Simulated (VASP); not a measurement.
Calculation: PBE GGA, VASP's PBE PAW potentials (set 64) (plane waves; VASP).

VASP input:

### KPOINTS
```
Automatic mesh
0
G
 8 8 8
```

**INCAR**
```
EDIFFG = -0.01
LWAVE = .FALSE.
IBRION = 2
LCHARG = .FALSE.
NELM = 100   # most electronic steps
SIGMA = 0.05
LASPH = .TRUE.   # aspherical one-centre terms
ENCUT = 400
ISMEAR = 0   # Gaussian
GGA = PE
PREC = Accurate
LMAXMIX = 4   # l cut-off of mixed one-centre charges
LREAL = .FALSE.   # projection in real space or not
ISIF = 3   # ions, shape and volume
ALGO = Normal   # blocked Davidson
EDIFF = 1E-6   # SCF stop (eV)
NSW = 60
SYSTEM = MgSe
```

### POSCAR
```
MgSe
1.0
  0.0000000000   2.7337250000   2.7337250000
  2.7337250000   0.0000000000   2.7337250000
  2.7337250000   2.7337250000   0.0000000000
Mg Se
1 1
direct
  0.0000000000   0.0000000000   0.0000000000
  0.5000000000   0.5000000000   0.5000000000
```

POTCAR, in this order: Mg Se (PBE.64 set). Program: vasp_std.

Output of the run:

### OUTCAR
```
 ion  position               nearest neighbor table
   1  0.000  0.000  0.000-   2 2.73   2 2.73   2 2.73   2 2.73   2 2.73   2 2.73
   2  0.500  0.500  0.500-   1 2.73   1 2.73   1 2.73   1 2.73   1 2.73   1 2.73
  LATTYP: Found a face centered cubic cell.
 ALAT       =     5.4674500000
 Subroutine PRICEL returns:
 Original cell was already a primitive cell.
 Subroutine GETGRP returns: Found 48 space group operations
The static configuration has the point symmetry O_h .
The dynamic configuration has the point symmetry O_h .
 Subroutine INISYM returns: Found 48 space group operations
 Subroutine IBZKPT returns following result:
 Found     29 irreducible k-points:

 Following reciprocal coordinates:
            Coordinates               Weight
  0.000000  0.000000  0.000000      1.000000
  0.125000  0.000000  0.000000      8.000000
  0.250000  0.000000  0.000000      8.000000
  0.375000  0.000000  0.000000      8.000000
  0.500000  0.000000  0.000000      4.000000
  0.125000  0.125000  0.000000      6.000000
  0.250000  0.125000  0.000000     24.000000
  0.375000  0.125000  0.000000     24.000000
  0.500000  0.125000  0.000000     24.000000
 -0.375000  0.125000  0.000000     24.000000
 -0.250000  0.125000  0.000000     24.000000
 -0.125000  0.125000  0.000000     12.000000
  0.250000  0.250000  0.000000      6.000000
  0.375000  0.250000  0.000000     24.000000
  0.500000  0.250000  0.000000     24.000000
 -0.375000  0.250000  0.000000     24.000000
 -0.250000  0.250000  0.000000     12.000000
  0.375000  0.375000  0.000000      6.000000
  0.500000  0.375000  0.000000     24.000000
 -0.375000  0.375000  0.000000     12.000000
  0.500000  0.500000  0.000000      3.000000
  0.375000  0.250000  0.125000     24.000000
  0.500000  0.250000  0.125000     48.000000
 -0.375000  0.250000  0.125000     24.000000
...
```

**OSZICAR**
```
       N       E                     dE             d eps       ncg     rms          rms(c)
DAV:   1     0.226008664905E+02    0.22601E+02   -0.31802E+03   480   0.651E+02
DAV:   2    -0.691096355677E+01   -0.29512E+02   -0.27447E+02   688   0.936E+01
DAV:   3    -0.778644278536E+01   -0.87548E+00   -0.87548E+00   496   0.230E+01
DAV:   4    -0.778954670286E+01   -0.31039E-02   -0.31039E-02   752   0.160E+00
DAV:   5    -0.778955126704E+01   -0.45642E-05   -0.45642E-05   544   0.393E-02    0.298E+00
DAV:   6    -0.753035224930E+01    0.25920E+00   -0.54659E-01   512   0.347E+00    0.190E+00
DAV:   7    -0.748736123246E+01    0.42991E-01   -0.23044E-01   584   0.240E+00    0.941E-01
DAV:   8    -0.748692948614E+01    0.43175E-03   -0.91038E-03   520   0.693E-01    0.203E-01
DAV:   9    -0.748689970446E+01    0.29782E-04   -0.11564E-04   672   0.815E-02    0.122E-01
DAV:  10    -0.748692042509E+01   -0.20721E-04   -0.15714E-04   600   0.709E-02    0.271E-02
DAV:  11    -0.748691513553E+01    0.52896E-05   -0.21819E-05   520   0.230E-02    0.102E-02
DAV:  12    -0.748691523912E+01   -0.10359E-06   -0.20945E-06   400   0.851E-03
   1 F= -.74869152E+01 E0= -.74869152E+01  d E =-.748692E+01
       N       E                     dE             d eps       ncg     rms          rms(c)
DAV:   1    -0.750418541602E+01   -0.17270E-01   -0.29440E-01   520   0.323E+00    0.630E-01
DAV:   2    -0.749189582160E+01    0.12290E-01   -0.29732E-02   480   0.903E-01    0.215E-01
DAV:   3    -0.749006476869E+01    0.18311E-02   -0.98086E-03   512   0.508E-01    0.117E-01
DAV:   4    -0.749003188743E+01    0.32881E-04   -0.93230E-05   488   0.762E-02    0.685E-02
DAV:   5    -0.749001922147E+01    0.12666E-04   -0.25987E-05   512   0.404E-02    0.131E-02
DAV:   6    -0.749001934872E+01   -0.12724E-06   -0.17263E-07   304   0.400E-03
   2 F= -.74900193E+01 E0= -.74900193E+01  d E =-.310411E-02
       N       E                     dE             d eps       ncg     rms          rms(c)
DAV:   1    -0.749046465744E+01   -0.44544E-03   -0.71806E-03   528   0.510E-01    0.998E-02
DAV:   2    -0.749016530376E+01    0.29935E-03   -0.71955E-04   480   0.140E-01    0.334E-02
DAV:   3    -0.749012168165E+01    0.43622E-04   -0.23877E-04   528   0.795E-02    0.198E-02
DAV:   4    -0.749012146651E+01    0.21515E-06   -0.23686E-06   472   0.121E-02
   3 F= -.74901215E+01 E0= -.74901215E+01  d E =-.320623E-02
```

**OUTCAR**
```
------------------------ aborting loop because EDIFF is reached ----------------------------------------
  FORCE on cell =-STRESS in cart. coord.  units (eV):
  Direction    XX          YY          ZZ          XY          YZ          ZX
  --------------------------------------------------------------------------------------
  Total       -0.0008109     -0.0008109     -0.0008109     -0.0000000      0.0000000      0.0000000
  in kB       -0.0311716     -0.0311716     -0.0311716     -0.0000000      0.0000000      0.0000000
  external PRESSURE =      -0.0311716 kB  Pullay stress =       0.0000000 kB
  volume of cell :       41.68
      direct lattice vectors                 reciprocal lattice vectors
    -0.000000000  2.751853522  2.751853522    -0.181695717  0.181695717  0.181695717
     2.751853522 -0.000000000  2.751853522     0.181695717 -0.181695717  0.181695717
     2.751853522  2.751853522  0.000000000     0.181695717  0.181695717 -0.181695717
 POSITION                                       TOTAL-FORCE (eV/Angst)
 -----------------------------------------------------------------------------------
      0.00000      0.00000      0.00000        -0.000000      0.000000     -0.000000
      2.75185      2.75185      2.75185         0.000000     -0.000000      0.000000
 -----------------------------------------------------------------------------------
    total drift:                                0.000000      0.000000      0.000000
  FREE ENERGIE OF THE ION-ELECTRON SYSTEM (eV)
  ---------------------------------------------------
  free  energy   TOTEN  =        -7.4901214665 eV

  energy  without entropy=       -7.4901214665  energy(sigma->0) =       -7.49012147

 reached required accuracy - stopping structural energy minimisation
```
(Selected blocks of OUTCAR.)

### CONTCAR
```
MgSe
   1.00000000000000
    -0.0000000000000000    2.7518535218182927    2.7518535218182927
     2.7518535218182927   -0.0000000000000000    2.7518535218182927
     2.7518535218182927    2.7518535218182927    0.0000000000000000
  Mg              Se
     1     1
Direct
     0.0000000000000000    0.0000000000000000    0.0000000000000000
     0.5000000000000000    0.5000000000000000    0.5000000000000000
```

Energy and stress use the plane-wave basis of the starting cell.

The structure comes from a computed database's MgSe entry (Fm-3m); how it stands against other phases isn't given here. This run relaxes it. Symmetry was kept, so distortions that lower it aren't found.
